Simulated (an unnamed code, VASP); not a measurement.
**Pd3Pt2 (Pt-Pd-Pd-Pd-Pt stack, (111) layers) in two plane-wave programs**

Wanted: the spread between two codes on one cell, functional and k mesh. The cell is taken from a series of runs on this material, whose earlier steps may have relaxed, scaled, displaced or heated it; both programs get it as it stands.

Program: the unnamed code. Level of theory: plane waves, with VASP 6.6.1 beside it; LDA. Results are calculated unless marked as measured.

## 1. Starting point

The cell holds 5 atoms: 2 Pt and 3 Pd. Cell: a = 2.675 Å, b = 2.675 Å, c = 41.767 Å, α = 90.0°, β = 90.0°, γ = 120.0°. It derives from Pd3Pt2. Vacuum lies along c.

## 2. VASP: zone-centre phonons, LDA

Second derivatives magnify differences that forces hide, and they need a tight electronic threshold.

Lines of VASP's logs that name or quote its potential files are left out.

Input file INCAR:

```
SYSTEM = Pd3Pt2
PREC = Accurate
ENCUT = 500
EDIFF = 1E-08
NELM = 120
ISMEAR = 1
SIGMA = 0.2
LREAL = .FALSE.
ALGO = Normal
GGA = PW92
NBANDS = 31
LASPH = .TRUE.
LORBIT = 11
LWAVE = .FALSE.
LCHARG = .FALSE.
ISIF = 2
IBRION = 8
GGA_COMPAT = .FALSE.
NELMDL = -8
KPAR = 2
```

Input file POSCAR:

```
Pd3Pt2
1.0
    2.6748745994     -0.0000028073      0.0000000000
   -1.3374348685      2.3165107586      0.0000000000
    0.0000000000      0.0000000000     41.7671398593
Pt Pd
2 3
Direct
    0.9999999999      1.0000000000      0.1312663191
    0.3333333333      0.6666666666      0.3471856426
    0.3333333333      0.6666666666      0.1857999122
    0.6666666666      0.3333333333      0.2392259808
    0.9999999999      1.0000000000      0.2926520495
```

Input file KPOINTS:

```
Automatic mesh
0
Gamma
9 9 1
0 0 0
```

PAW data sets: Pt and Pd (LDA family, release 64).

On the command line:

```sh
$ mpirun -np 2 vasp_std
```

Numbers of over 12 decimals in the logs are rounded to 6 here.

What it wrote:

```text
[banner, memory and clock lines left out]
running    2 mpi-ranks, on    1 nodes
 distrk:  each k-point on    1 cores,    2 groups
 distr:  one band on    1 cores,    1 groups

 POSCAR found type information on POSCAR PtPd
 POSCAR found :  2 types and       5 ions
|                                                                             |
|               ----> ADVICE to this user running VASP <----                  |
|                                                                             |
|     You enforced a specific xc type in the INCAR file but a different       |
|     [... a line on the potential file left out ...]
|     I HOPE YOU KNOW WHAT YOU ARE DOING!                                     |
|                                                                             |

 LDA part: xc-table for (Slater(with rela. corr.)+PW92), standard interpolation
 POSCAR, INCAR and KPOINTS ok, starting setup
 FFT: planning ... GRIDC
 FFT: planning ... GRID_SOFT
 FFT: planning ... GRID
 WAVECAR not read
 entering main loop
       N       E                     dE             d eps       ncg     rms          rms(c)
DAV:   1     0.342404041738E+03    0.34240E+03   -0.21035E+04   752   0.129E+03
DAV:   2    -0.169767854553E+02   -0.35938E+03   -0.34180E+03   956   0.281E+02
DAV:   3    -0.350431191744E+02   -0.18066E+02   -0.16844E+02   902   0.616E+01
DAV:   4    -0.355603988418E+02   -0.51728E+00   -0.50502E+00   929   0.104E+01
DAV:   5    -0.355759483610E+02   -0.15550E-01   -0.15573E-01   899   0.174E+00
DAV:   6    -0.355764535357E+02   -0.50517E-03   -0.49872E-03  1009   0.321E-01
DAV:   7    -0.355764753222E+02   -0.21786E-04   -0.21785E-04   930   0.590E-02
DAV:   8    -0.355764764379E+02   -0.11157E-05   -0.11155E-05   985   0.119E-02    0.245E+01
DAV:   9    -0.458022080645E+02   -0.10226E+02   -0.62205E+01   870   0.671E+01    0.353E+01
DAV:  10    -0.341410371840E+02    0.11661E+02   -0.29815E+01   786   0.369E+01    0.130E+01
DAV:  11    -0.400163762265E+02   -0.58753E+01   -0.40750E+01   800   0.639E+01    0.246E+01
DAV:  12    -0.381862677813E+02    0.18301E+01   -0.52820E+01   842   0.307E+01    0.166E+01
DAV:  13    -0.332857974871E+02    0.49005E+01   -0.63964E+00   822   0.261E+01    0.447E+00
DAV:  14    -0.331485233674E+02    0.13727E+00   -0.11430E+00   842   0.804E+00    0.159E+00
[...]
DAV:  30    -0.331230609846E+02   -0.89694E-06   -0.11373E-08   551   0.296E-04    0.506E-04
DAV:  31    -0.331230613168E+02   -0.33221E-06   -0.36333E-09   535   0.255E-04    0.312E-04
DAV:  32    -0.331230615585E+02   -0.24171E-06   -0.24740E-09   500   0.190E-04    0.952E-05
DAV:  33    -0.331230616493E+02   -0.90812E-07   -0.48824E-10   498   0.107E-04    0.464E-05
DAV:  34    -0.331230616919E+02   -0.42593E-07   -0.18159E-10   491   0.831E-05    0.443E-05
DAV:  35    -0.331230617096E+02   -0.17690E-07   -0.27058E-11   484   0.391E-05    0.174E-05
DAV:  36    -0.331230617203E+02   -0.10679E-07    0.13855E-11   505   0.284E-05    0.983E-06
DAV:  37    -0.331230617227E+02   -0.23965E-08    0.63803E-11   491   0.141E-05
   1 F= -.33123062E+02 E0= -.33110358E+02  d E =-.381114E-01
 Linear response reoptimize wavefunctions to high precision
DAV:   1    -0.331230617235E+02   -0.87221E-09    0.77017E-11   449   0.108E-05
DAV:   2    -0.331230617235E+02    0.43656E-10    0.63312E-11   407   0.410E-06
 Linear response DOF=           6
 Linear response progress:
  Degree of freedom:   1/  6
[...]
RMM:  13    -0.222640683557E+00    0.44952E-06   -0.12627E-07  4013   0.143E-04    0.290E-04
RMM:  14    -0.222640427934E+00    0.25562E-06   -0.30309E-08  4047   0.524E-05    0.670E-05
RMM:  15    -0.222640387768E+00    0.40166E-07   -0.16481E-08  4045   0.210E-05    0.140E-05
RMM:  16    -0.222640397786E+00   -0.10018E-07   -0.45474E-09  4122   0.730E-06    0.979E-06
RMM:  17    -0.222640402902E+00   -0.51164E-08   -0.56850E-09  3513   0.356E-06    0.361E-06
 first order change of Fermi-energy  -0.25713E-03
 force on displaced ion       1 direction 1 :  -0.701   0.001  -0.002
 Linear response progress:
  Degree of freedom:   2/  6
       N       E                     dE             d eps       ncg     rms          rms(c)
RMM:   1    -0.342421232515E+00   -0.34242E+00   -0.25995E-01  1159   0.290E+00
RMM:   2    -0.338813392126E+00    0.36078E-02   -0.49966E-03  1123   0.403E-01    0.277E-01
RMM:   3    -0.509531684697E+00   -0.17072E+00   -0.10387E-02  1204   0.425E-01    0.567E+00
RMM:   4    -0.350240188920E+00    0.15929E+00   -0.44495E-03  1181   0.300E-01    0.137E+00
RMM:   5    -0.346915094828E+00    0.33251E-02   -0.16962E-03  1180   0.214E-01    0.133E+00
RMM:   6    -0.341879638695E+00    0.50355E-02   -0.17145E-03  1181   0.207E-01    0.828E-01
RMM:   7    -0.340375253852E+00    0.15044E-02   -0.10946E-03  1148   0.167E-01    0.545E-01
RMM:   8    -0.338915835324E+00    0.14594E-02   -0.96543E-05  1155   0.454E-02    0.116E-01
RMM:   9    -0.338907343940E+00    0.84914E-05   -0.38028E-05  1168   0.311E-02    0.116E-01
RMM:  10    -0.338792607048E+00    0.11474E-03   -0.13109E-05  1169   0.170E-02    0.136E-02
RMM:  11    -0.338759332120E+00    0.33275E-04   -0.25281E-06  1162   0.484E-03    0.291E-03
RMM:  12    -0.338753917107E+00    0.54150E-05   -0.44009E-07  1180   0.112E-03    0.159E-03
[...]
RMM:   6    -0.236628046572E+00    0.39103E-04   -0.80458E-06  3986   0.144E-02    0.369E-02
RMM:   7    -0.236589283094E+00    0.38763E-04   -0.68901E-06  4014   0.132E-02    0.190E-02
RMM:   8    -0.236575163971E+00    0.14119E-04   -0.40764E-06  3988   0.983E-03    0.227E-02
RMM:   9    -0.236555494764E+00    0.19669E-04   -0.18055E-06  3921   0.703E-03    0.104E-03
RMM:  10    -0.236553976488E+00    0.15183E-05    0.12131E-07  3901   0.174E-03    0.146E-03
RMM:  11    -0.236553171479E+00    0.80501E-06    0.42187E-08  3965   0.873E-04    0.595E-04
RMM:  12    -0.236551309485E+00    0.18620E-05    0.37419E-08  3964   0.231E-04    0.367E-04
RMM:  13    -0.236549841372E+00    0.14681E-05    0.19914E-08  3992   0.154E-04    0.119E-04
RMM:  14    -0.236549743899E+00    0.97473E-07    0.69583E-08  3983   0.448E-05    0.408E-05
RMM:  15    -0.236549709462E+00    0.34437E-07   -0.27605E-09  4031   0.126E-05    0.163E-05
RMM:  16    -0.236549678280E+00    0.31182E-07    0.93201E-10  4095   0.606E-06    0.410E-06
RMM:  17    -0.236549678193E+00    0.86897E-10    0.29777E-10  3833   0.309E-06    0.116E-06
 first order change of Fermi-energy   0.44018E-04
 force on displaced ion       3 direction 1 :  -2.208   0.002  -0.002
 Linear response progress:
  Degree of freedom:   4/  6
       N       E                     dE             d eps       ncg     rms          rms(c)
RMM:   1    -0.319760471834E+00   -0.31976E+00   -0.27552E-01  1235   0.296E+00
RMM:   2    -0.310487098857E+00    0.92734E-02   -0.40411E-03  1118   0.399E-01    0.224E-01
RMM:   3    -0.343446955265E+00   -0.32960E-01   -0.29722E-03  1164   0.198E-01    0.251E+00
RMM:   4    -0.314317104490E+00    0.29130E-01   -0.71693E-04  1163   0.117E-01    0.835E-01
RMM:   5    -0.312570077444E+00    0.17470E-02   -0.12394E-03  1227   0.176E-01    0.566E-01
RMM:   6    -0.311377748696E+00    0.11923E-02   -0.12351E-03  1219   0.165E-01    0.332E-01
RMM:   7    -0.310930775755E+00    0.44697E-03   -0.23112E-04  1145   0.760E-02    0.113E-01
RMM:   8    -0.310880007715E+00    0.50768E-04   -0.50562E-06  1156   0.143E-02    0.386E-02
RMM:   9    -0.310876429498E+00    0.35782E-05   -0.83906E-06  1175   0.127E-02    0.495E-02
RMM:  10    -0.310843049693E+00    0.33380E-04   -0.53537E-06  1180   0.125E-02    0.113E-02
RMM:  11    -0.310836208499E+00    0.68412E-05   -0.50957E-07  1166   0.230E-03    0.442E-03
RMM:  12    -0.310833843294E+00    0.23652E-05   -0.68141E-07  1181   0.659E-04    0.115E-03
RMM:  13    -0.310834487588E+00   -0.64429E-06   -0.47513E-07  1179   0.327E-04    0.825E-04
RMM:  14    -0.310834776844E+00   -0.28926E-06   -0.25082E-07  1192   0.164E-04    0.519E-05
RMM:  15    -0.310834803405E+00   -0.26561E-07   -0.16597E-07  1209   0.637E-05    0.868E-05
RMM:  16    -0.310834843186E+00   -0.39781E-07   -0.25918E-08  1222   0.713E-05    0.101E-04
RMM:  17    -0.310834830950E+00    0.12236E-07   -0.66128E-08  1225   0.352E-05    0.229E-05
RMM:  18    -0.310834832367E+00   -0.14175E-08   -0.37359E-08  1253   0.441E-05    0.285E-05
 first order change of Fermi-energy  -0.12337E+00
 force on displaced ion       3 direction 3 :  -0.000   0.000 -12.101
 Linear response progress:
  Degree of freedom:   5/  6
       N       E                     dE             d eps       ncg     rms          rms(c)
RMM:   1    -0.239010404103E+00   -0.23901E+00   -0.23882E-01  2511   0.269E+00
RMM:   2    -0.236933753424E+00    0.20767E-02   -0.31898E-03  2326   0.340E-01    0.111E-01
RMM:   3    -0.236520687082E+00    0.41307E-03   -0.28428E-04  2289   0.843E-02    0.570E-02
RMM:   4    -0.236308461469E+00    0.21223E-03   -0.38409E-04  2417   0.843E-02    0.199E-02
RMM:   5    -0.236294533445E+00    0.13928E-04   -0.94604E-06  2358   0.181E-02    0.257E-02
RMM:   6    -0.236243590267E+00    0.50943E-04   -0.66473E-06  2391   0.127E-02    0.190E-02
RMM:   7    -0.236227430984E+00    0.16159E-04   -0.43565E-06  2459   0.946E-03    0.215E-02
RMM:   8    -0.236199252264E+00    0.28179E-04   -0.19324E-06  2403   0.563E-03    0.415E-04
RMM:   9    -0.236197493049E+00    0.17592E-05    0.51010E-08  2426   0.117E-03    0.245E-04
RMM:  10    -0.236195759140E+00    0.17339E-05   -0.38490E-07  2429   0.306E-04    0.164E-04
RMM:  11    -0.236194382048E+00    0.13771E-05    0.12632E-08  2457   0.124E-04    0.129E-04
RMM:  12    -0.236194064502E+00    0.31755E-06   -0.51152E-09  2437   0.507E-05    0.184E-05
RMM:  13    -0.236194044222E+00    0.20279E-07   -0.19275E-08  2472   0.146E-05    0.562E-06
RMM:  14    -0.236194046569E+00   -0.23469E-08   -0.72454E-09  2542   0.470E-06    0.340E-06
 first order change of Fermi-energy   0.52161E-03
 force on displaced ion       4 direction 1 :  -2.213   0.000   0.000
 Linear response progress:
  Degree of freedom:   6/  6
       N       E                     dE             d eps       ncg     rms          rms(c)
RMM:   1    -0.319274397837E+00   -0.31927E+00   -0.26364E-01  1289   0.285E+00
RMM:   2    -0.311335009486E+00    0.79394E-02   -0.38364E-03  1118   0.388E-01    0.239E-01
RMM:   3    -0.311947200193E+00   -0.61219E-03   -0.60705E-04  1131   0.123E-01    0.247E-01
RMM:   4    -0.313683026426E+00   -0.17358E-02   -0.22505E-03  1224   0.240E-01    0.696E-01
RMM:   5    -0.315921091600E+00   -0.22381E-02   -0.36067E-04  1178   0.802E-02    0.747E-01
RMM:   6    -0.311939543786E+00    0.39815E-02   -0.92931E-04  1250   0.141E-01    0.174E-01
RMM:   7    -0.311762151661E+00    0.17739E-03   -0.98686E-05  1155   0.485E-02    0.376E-02
RMM:   8    -0.311718282939E+00    0.43869E-04   -0.12454E-05  1154   0.174E-02    0.403E-02
RMM:   9    -0.311709527036E+00    0.87559E-05   -0.70685E-06  1171   0.144E-02    0.352E-02
RMM:  10    -0.311679533951E+00    0.29993E-04   -0.15536E-06  1151   0.621E-03    0.146E-02
RMM:  11    -0.311671018379E+00    0.85156E-05    0.41738E-07  1168   0.212E-03    0.824E-04
RMM:  12    -0.311668711366E+00    0.23070E-05   -0.19456E-07  1194   0.489E-04    0.698E-04
RMM:  13    -0.311667469630E+00    0.12417E-05   -0.35541E-07  1189   0.185E-04    0.492E-04
RMM:  14    -0.311667106449E+00    0.36318E-06   -0.10669E-07  1204   0.721E-05    0.919E-05
RMM:  15    -0.311667072647E+00    0.33801E-07   -0.77174E-08  1205   0.390E-05    0.280E-05
RMM:  16    -0.311667132690E+00   -0.60043E-07   -0.48598E-08  1243   0.550E-05    0.121E-04
RMM:  17    -0.311667140145E+00   -0.74550E-08   -0.61400E-08  1226   0.317E-05    0.742E-06
 first order change of Fermi-energy  -0.15014E-02
 force on displaced ion       4 direction 3 :   0.000  -0.000 -11.721
 Linear response finished
```

[end of part 1 of 3]

[Lines on the potential files, build, host, timing and source positions are cut from VASP's logs without a mark.]

[Logs are printed without paths, hosts, clocks, repeated set-up lines and the standing remarks that a program may print on its own settings, such as how far it seeks lower states.]

[Hosts, paths, dates, database ids (printed as entryN), source tags and the programs' standing remarks are cut or masked in the printed files.]

[VASP runs that did not converge can be left out without a line of their own.]
